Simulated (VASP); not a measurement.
These are PBE GGA, VASP's PBE PAW potentials (set 64) (plane waves; VASP) values and carry that method's errors.

The input files of a VASP run:

INCAR:
```
# general
SYSTEM  = Na32Cl31
PREC    = Normal
ENCUT   = 400
LREAL   = Auto
LASPH   = .TRUE.
ISYM    = 0
NELECT  = 440.0

# electronic loop
EDIFF   = 1E-5
NELM    = 100
NELMIN  = 4
ALGO    = Fast

# smearing
ISMEAR  = 0
SIGMA   = 0.05

# functional
GGA     = PE

# spin
ISPIN   = 2
MAGMOM  = 63*0.0317
NUPDOWN = 2

# ions
IBRION  = 2
NSW     = 60
ISIF    = 2
EDIFFG  = -0.03

# output
LWAVE   = .FALSE.
LCHARG  = .FALSE.
LORBIT  = 10
```

### POSCAR
```
Na32Cl31
1.0
 11.3688618516   0.0000000000   0.0000000000
  0.0000000000  11.3688618516   0.0000000000
  0.0000000000   0.0000000000  11.3688618516
Na Cl
32 31
Direct
  0.5000000000   0.0000000000   0.0000000000
  0.7500000000   0.2500000000   0.0000000000
  0.7500000000   0.0000000000   0.2500000000
  0.0000000000   0.0000000000   0.0000000000
  0.2500000000   0.2500000000   0.0000000000
  0.4990040000   0.4985410000   0.0001170000
  0.7500000000   0.7500000000   0.0000000000
  0.2500000000   0.0000000000   0.2500000000
  0.4962400000   0.2458510000   0.2469190000
  0.7504130000   0.5041430000   0.2535220000
  0.5000000000   0.0000000000   0.5000000000
  0.7500000000   0.2500000000   0.5000000000
  0.7500000000   0.0000000000   0.7500000000
  0.0000000000   0.5000000000   0.0000000000
  0.2500000000   0.7500000000   0.0000000000
  0.0000000000   0.2500000000   0.2500000000
  0.2510430000   0.4979200000   0.2515500000
  0.5009380000   0.7516920000   0.2503580000
  0.0000000000   0.0000000000   0.5000000000
  0.2500000000   0.2500000000   0.5000000000
  0.5010760000   0.5041520000   0.5014680000
  0.7500000000   0.7500000000   0.5000000000
  0.2500000000   0.0000000000   0.7500000000
  0.5000000000   0.2500000000   0.7500000000
  0.7500000000   0.5000000000   0.7500000000
  0.0000000000   0.7500000000   0.2500000000
  0.0000000000   0.5000000000   0.5000000000
  0.2500000000   0.7500000000   0.5000000000
  0.0000000000   0.2500000000   0.7500000000
  0.2500000000   0.5000000000   0.7500000000
  0.5000000000   0.7500000000   0.7500000000
  0.0000000000   0.7500000000   0.7500000000
  0.7500000000   0.2500000000   0.2500000000
  0.0000000000   0.5000000000   0.2500000000
  0.0000000000   0.2500000000   0.5000000000
  0.2500000000   0.2500000000   0.2500000000
  0.7500000000   0.7500000000   0.2500000000
  0.0000000000   0.0000000000   0.2500000000
  0.5000000000   0.2500000000   0.5000000000
  0.7500000000   0.5000000000   0.5000000000
  0.0000000000   0.7500000000   0.5000000000
  0.7500000000   0.2500000000   0.7500000000
  0.0000000000   0.5000000000   0.7500000000
  0.0000000000   0.2500000000   0.0000000000
  0.2500000000   0.7500000000   0.2500000000
  0.5000000000   0.0000000000   0.2500000000
  0.2500000000   0.5000000000   0.5000000000
  0.5000000000   0.7500000000   0.5000000000
  0.7500000000   0.0000000000   0.5000000000
  0.2500000000   0.2500000000   0.7500000000
  0.5000000000   0.5000000000   0.7500000000
  0.7500000000   0.7500000000   0.7500000000
  0.0000000000   0.0000000000   0.7500000000
  0.5000000000   0.2500000000   0.0000000000
  0.7500000000   0.5000000000   0.0000000000
  0.0000000000   0.7500000000   0.0000000000
  0.2500000000   0.0000000000   0.5000000000
  0.2500000000   0.7500000000   0.7500000000
  0.5000000000   0.0000000000   0.7500000000
  0.2500000000   0.5000000000   0.0000000000
  0.5000000000   0.7500000000   0.0000000000
  0.7500000000   0.0000000000   0.0000000000
  0.2500000000   0.0000000000   0.0000000000
```

**KPOINTS**
```
kpoints
0
G
1 1 1
0 0 0
```

POTCAR, in this order: Na_pv Cl (PBE.64 set). Program: vasp_gam.

Output

OSZICAR:
```
       N       E                     dE             d eps       ncg     rms          rms(c)
DAV:   1     0.586394214658E+04    0.58639E+04   -0.19859E+05  1188   0.153E+03
DAV:   2     0.805812845201E+03   -0.50581E+04   -0.49132E+04  1244   0.436E+02
DAV:   3    -0.123279581799E+03   -0.92909E+03   -0.90878E+03  1221   0.200E+02
DAV:   4    -0.211872374250E+03   -0.88593E+02   -0.87792E+02  1287   0.543E+01
DAV:   5    -0.215070275057E+03   -0.31979E+01   -0.31854E+01  1336   0.113E+01    0.126E+01
RMM:   6    -0.209791332970E+03    0.52789E+01   -0.95990E+00  1164   0.444E+00    0.850E+00
RMM:   7    -0.209404590747E+03    0.38674E+00   -0.73554E+00  1200   0.337E+00    0.674E+00
RMM:   8    -0.209645801202E+03   -0.24121E+00   -0.18249E+00  1403   0.217E+00    0.515E+00
RMM:   9    -0.210155019410E+03   -0.50922E+00   -0.30914E+00  1246   0.235E+00    0.539E+00
RMM:  10    -0.209724976409E+03    0.43004E+00   -0.73201E-01  1160   0.128E+00    0.220E+00
RMM:  11    -0.209710266898E+03    0.14710E-01   -0.22455E-01  1204   0.690E-01    0.102E+00
RMM:  12    -0.209717244012E+03   -0.69771E-02   -0.12211E-01  1371   0.496E-01    0.168E-01
RMM:  13    -0.209718774505E+03   -0.15305E-02   -0.10897E-02  1442   0.167E-01    0.808E-02
RMM:  14    -0.209718717773E+03    0.56732E-04   -0.10948E-03  1114   0.593E-02    0.244E-02
RMM:  15    -0.209718755396E+03   -0.37623E-04   -0.25148E-04  1176   0.284E-02    0.400E-02
RMM:  16    -0.209718772444E+03   -0.17048E-04   -0.31056E-05   776   0.119E-02    0.366E-02
RMM:  17    -0.209718777344E+03   -0.48999E-05   -0.22494E-05   740   0.924E-03
   1 F= -.20971878E+03 E0= -.20969952E+03  d E =-.209719E+03  mag=     2.0000
       N       E                     dE             d eps       ncg     rms          rms(c)
DAV:   1    -0.209720512850E+03   -0.17404E-02   -0.49291E-01  1184   0.935E-01    0.135E-01
RMM:   2    -0.209721343076E+03   -0.83023E-03   -0.86700E-03  1361   0.187E-01    0.374E-02
RMM:   3    -0.209721489372E+03   -0.14630E-03   -0.15640E-03  1239   0.815E-02    0.370E-02
RMM:   4    -0.209721530108E+03   -0.40736E-04   -0.51200E-04  1139   0.388E-02    0.280E-02
RMM:   5    -0.209721526551E+03    0.35568E-05   -0.14470E-05   650   0.104E-02
   2 F= -.20972153E+03 E0= -.20970226E+03  d E =-.274921E-02  mag=     2.0000
       N       E                     dE             d eps       ncg     rms          rms(c)
DAV:   1    -0.209718661671E+03    0.28684E-02   -0.44368E+00  1216   0.282E+00    0.395E-01
RMM:   2    -0.209725767350E+03   -0.71057E-02   -0.74708E-02  1324   0.560E-01    0.871E-02
RMM:   3    -0.209727299210E+03   -0.15319E-02   -0.16310E-02  1302   0.269E-01    0.128E-01
RMM:   4    -0.209727708696E+03   -0.40949E-03   -0.48126E-03  1445   0.119E-01    0.101E-01
RMM:   5    -0.209727660195E+03    0.48501E-04   -0.12087E-04   977   0.220E-02    0.805E-02
RMM:   6    -0.209727618614E+03    0.41580E-04   -0.55790E-04   929   0.311E-02    0.232E-02
RMM:   7    -0.209727623773E+03   -0.51587E-05   -0.86856E-05  1041   0.183E-02
   3 F= -.20972762E+03 E0= -.20970835E+03  d E =-.884643E-02  mag=     2.0000
       N       E                     dE             d eps       ncg     rms          rms(c)
DAV:   1    -0.209691319123E+03    0.36299E-01   -0.17823E+01  1200   0.576E+00    0.823E-01
RMM:   2    -0.209721483505E+03   -0.30164E-01   -0.32061E-01  1308   0.113E+00    0.179E-01
RMM:   3    -0.209729899264E+03   -0.84158E-02   -0.90850E-02  1370   0.570E-01    0.263E-01
RMM:   4    -0.209730176304E+03   -0.27704E-03   -0.58345E-03  1381   0.171E-01    0.196E-01
RMM:   5    -0.209729954278E+03    0.22203E-03   -0.79109E-04  1167   0.517E-02    0.140E-01
RMM:   6    -0.209729874437E+03    0.79840E-04   -0.16436E-03  1060   0.514E-02    0.425E-02
RMM:   7    -0.209729882878E+03   -0.84405E-05   -0.21339E-04  1124   0.302E-02    0.371E-02
RMM:   8    -0.209729846781E+03    0.36096E-04   -0.53250E-05   947   0.141E-02    0.173E-02
RMM:   9    -0.209729855344E+03   -0.85625E-05   -0.13617E-04  1110   0.159E-02    0.139E-02
RMM:  10    -0.209729846577E+03    0.87665E-05   -0.16893E-05   691   0.726E-03
   4 F= -.20972985E+03 E0= -.20971057E+03  d E =-.110692E-01  mag=     2.0000
```

OUTCAR:
```
------------------------ aborting loop because EDIFF is reached ----------------------------------------
  FORCE on cell =-STRESS in cart. coord.  units (eV):
  Direction    XX          YY          ZZ          XY          YZ          ZX
  --------------------------------------------------------------------------------------
  Total       -5.4647061     -5.3972363     -5.4407348      0.0264319      0.0208883      0.0113131
  in kB       -5.9583557     -5.8847911     -5.9322189      0.0288196      0.0227752      0.0123351
  external PRESSURE =      -5.9251219 kB  Pullay stress =       0.0000000 kB
  volume of cell :     1469.44
      direct lattice vectors                 reciprocal lattice vectors
    11.368861852  0.000000000  0.000000000     0.087959552  0.000000000  0.000000000
     0.000000000 11.368861852  0.000000000     0.000000000  0.087959552  0.000000000
     0.000000000  0.000000000 11.368861852     0.000000000  0.000000000  0.087959552
  FREE ENERGIE OF THE ION-ELECTRON SYSTEM (eV)
  ---------------------------------------------------
  free  energy   TOTEN  =      -209.7298465774 eV

  energy  without entropy=     -209.6912839179  energy(sigma->0) =     -209.71056525

 total charge

# of ion       s       p       d       tot
------------------------------------------
    1        0.041   5.976   0.000   6.017
    2        0.040   5.976   0.000   6.016
    3        0.041   5.976   0.000   6.017
    4        0.040   5.976   0.000   6.017
    5        0.041   5.976   0.000   6.017
    6        0.046   5.974   0.000   6.020
    7        0.040   5.976   0.000   6.017
    8        0.041   5.976   0.000   6.017
    9        0.045   5.974   0.000   6.020
   10        0.045   5.974   0.000   6.019
   11        0.041   5.976   0.000   6.017
   12        0.040   5.976   0.000   6.016
   13        0.040   5.976   0.000   6.017
   14        0.041   5.976   0.000   6.017
   15        0.040   5.976   0.000   6.016
   16        0.041   5.976   0.000   6.017
   17        0.045   5.974   0.000   6.020
   18        0.046   5.974   0.000   6.020
   19        0.040   5.976   0.000   6.017
   20        0.040   5.976   0.000   6.017
   21        0.045   5.974   0.000   6.020
   22        0.041   5.976   0.000   6.017
   23        0.040   5.976   0.000   6.017
   24        0.041   5.976   0.000   6.017
   25        0.041   5.976   0.000   6.017
   26        0.041   5.976   0.000   6.017
   27        0.041   5.976   0.000   6.017
   28        0.040   5.976   0.000   6.017
   29        0.040   5.976   0.000   6.017
   30        0.041   5.976   0.000   6.017
   31        0.041   5.976   0.000   6.017
   32        0.040   5.976   0.000   6.017
   33        1.590   3.564   0.000   5.154
   34        1.589   3.564   0.000   5.154
   35        1.589   3.565   0.000   5.154
   36        1.590   3.562   0.000   5.153
   37        1.590   3.562   0.000   5.153
   38        1.589   3.566   0.000   5.156
   39        1.590   3.564   0.000   5.154
   40        1.590   3.563   0.000   5.153
   41        1.589   3.565   0.000   5.155
   42        1.589   3.565   0.000   5.154
   43        1.589   3.566   0.000   5.156
   44        1.589   3.566   0.000   5.155
   45        1.590   3.564   0.000   5.154
   46        1.589   3.565   0.000   5.155
   47        1.590   3.564   0.000   5.154
   48        1.590   3.562   0.000   5.153
   49        1.589   3.566   0.000   5.155
   50        1.589   3.566   0.000   5.155
   51        1.589   3.565   0.000   5.154
   52        1.589   3.566   0.000   5.155
   53        1.589   3.565   0.000   5.154
   54        1.590   3.562   0.000   5.153
   55        1.590   3.564   0.000   5.154
   56        1.589   3.565   0.000   5.155
   57        1.589   3.565   0.000   5.154
   58        1.589   3.565   0.000   5.154
   59        1.589   3.566   0.000   5.156
   60        1.590   3.563   0.000   5.153
   61        1.590   3.564   0.000   5.154
   62        1.589   3.565   0.000   5.154
   63        1.589   3.565   0.000   5.154
--------------------------------------------------
tot         50.607 301.725   0.000 352.332

 magnetization (x)

# of ion       s       p       d       tot
------------------------------------------
    1        0.001   0.000   0.000   0.001
    2        0.000   0.000   0.000   0.001
    3        0.001   0.000   0.000   0.001
    4        0.000   0.000   0.000   0.000
    5        0.000   0.000   0.000   0.001
    6        0.009   0.003   0.000   0.011
    7        0.000   0.000   0.000   0.001
    8        0.001   0.000   0.000   0.001
    9        0.008   0.003   0.000   0.011
   10        0.009   0.003   0.000   0.011
   11        0.001   0.000   0.000   0.001
   12        0.000   0.000   0.000   0.001
   13        0.000   0.000   0.000   0.000
   14        0.001   0.000   0.000   0.001
   15        0.000   0.000   0.000   0.001
   16        0.001   0.000   0.000   0.001
   17        0.009   0.003   0.000   0.012
   18        0.009   0.003   0.000   0.011
...
```
(Selected blocks of OUTCAR.)

### CONTCAR
```
Na32Cl31
   1.00000000000000
    11.3688618516000002    0.0000000000000000    0.0000000000000000
     0.0000000000000000   11.3688618516000002    0.0000000000000000
     0.0000000000000000    0.0000000000000000   11.3688618516000002
  Na              Cl
    32    31
Direct
     0.5000521947716854    0.9996420957712814    0.9993027939856916
     0.7501054095135732    0.2503685213212991    0.0004311711647601
     0.7505669288177182    0.0004862696185851    0.2500092516071349
     0.9999754455492404    0.9999788733209026    0.0001109133221652
     0.2496524207188314    0.2500457831984403    0.9996735783800131
     0.5000994502144972    0.5000192339918964    0.9994482281222821
     0.7498839568218825    0.7497496525695375    0.9998589862664818
     0.2492913104981071    0.9995246089485467    0.2500363446916773
     0.4999112764238386    0.2475481922710162    0.2500470700354406
     0.7507941917439270    0.5002265051521086    0.2502952613230209
     0.5000244457080774    0.0004252299285996    0.5005674207863677
     0.7495454968733773    0.2500095266248432    0.4995835383549665
     0.7499009409964137    0.0000586502478769    0.7500341762142020
     0.9998593770409882    0.4999952866445947    0.9998710464829133
     0.2501089522469523    0.7497990143925326    0.0002303342587094
     0.9994401421762626    0.2497977392700484    0.2499792373333898
     0.2497630294404352    0.5000209252982739    0.2503198378943546
     0.4997025771055326    0.7516783662252285    0.2496571136747342
     0.0000062205459491    0.0000512807427256    0.4998954659226614
     0.2503309683904124    0.2500910593621437    0.5002419053824464
     0.4998975494865663    0.5003472062873222    0.5013883495857953
     0.7502640656358969    0.7504051865464616    0.5003325050253525
     0.2501051710118697    0.9999719177447014    0.7500030074345465
     0.5000430315815936    0.2497075015915663    0.7495333689430240
     0.7503741716124283    0.4999280737199518    0.7504069410769518
     0.0004551109265241    0.7502868160696468    0.2499182936670706
     0.0002258082671128    0.4999375013592035    0.5003837717132549
     0.2498300962399174    0.7500057933042455    0.4998485473611419
     0.9999472906632771    0.2501213064439391    0.7499772436655431
     0.2496400617647347    0.4999934265607540    0.7500396693903786
     0.4999728149643223    0.7504112078777656    0.7504151890332286
     0.0000320933170703    0.7498672208838033    0.7500476544869551
     0.7483942895800162    0.2514553459897467    0.2499957831237515
     0.0003385182858281    0.5000879098027721    0.2502648479659184
     0.0000868753581242    0.2499717776369479    0.5000557223306020
     0.2497860002731967    0.2500160865387970    0.2498669234459261
     0.7494640314886758    0.7505439645176594    0.2502659108543366
     0.0000439185835463    0.9999745007938902    0.2500139839425929
     0.4998263055964129    0.2514674113756012    0.4985645499561638
     0.7495379474827171    0.5004732367236259    0.5002958220372576
     0.9998730037166439    0.7500199627016251    0.5000354068077215
     0.7500543799129137    0.2499467412309337    0.7500288189157280
     0.9999968155359464    0.5000079929250549    0.7499223650320699
     0.0001567602771276    0.2498528232770784    0.9999004048956945
     0.2510113913004247    0.7489464232542266    0.2501407134406189
     0.4998838077066277    0.9992133320900103    0.2498986255574458
     0.2510069111171968    0.5000860958563402    0.4997072635117040
     0.5001824990776266    0.7505261917849313    0.4993846129091231
     0.7500407155288675    0.9997976424702073    0.5000442611354134
     0.2499257733243435    0.2499164417080854    0.7500966285978563
     0.5000197829370056    0.5001193094856490    0.7503517835950909
     0.7500230917325821    0.7500424121777602    0.7498495549900980
     0.0000002065346464    0.9999895065703099    0.7499917733515146
     0.4997040308588286    0.2501850411074491    0.9999922066126612
     0.7489699687404089    0.5001397807138662    0.0014965857612488
     0.9999513924303729    0.7501097229611017    0.9999391114773325
     0.2499934253121070    0.9999855448162792    0.4999787633827273
     0.2499861368141202    0.7500417691705071    0.7499173315884627
     0.5000028286344358    0.9999558075578910    0.7500429786829124
     0.2505840280493424    0.4997360278506223    0.0011116442678568
     0.5000425841007134    0.7490776842822953    0.0008408232651623
     0.7499706018298813    0.9999514808458845    0.9999975312320910
     0.2500539768103037    0.0001610584930092    0.0000530507462621
```

The cell is charged, with a uniform compensating background. The supercell is sampled at Γ alone, which is coarse: total energies, pressure and levels can be off, energies of defects by several tenths of an eV.

The cell is a supercell with a defect, built from NaCl (rock salt): vac_Cl, charge +1. NUPDOWN = 2 holds it in a triplet, which is an excited state: the ground state of this vacancy, with no electron trapped in it, is a closed-shell singlet. The energy and the relaxed positions are those of the triplet.
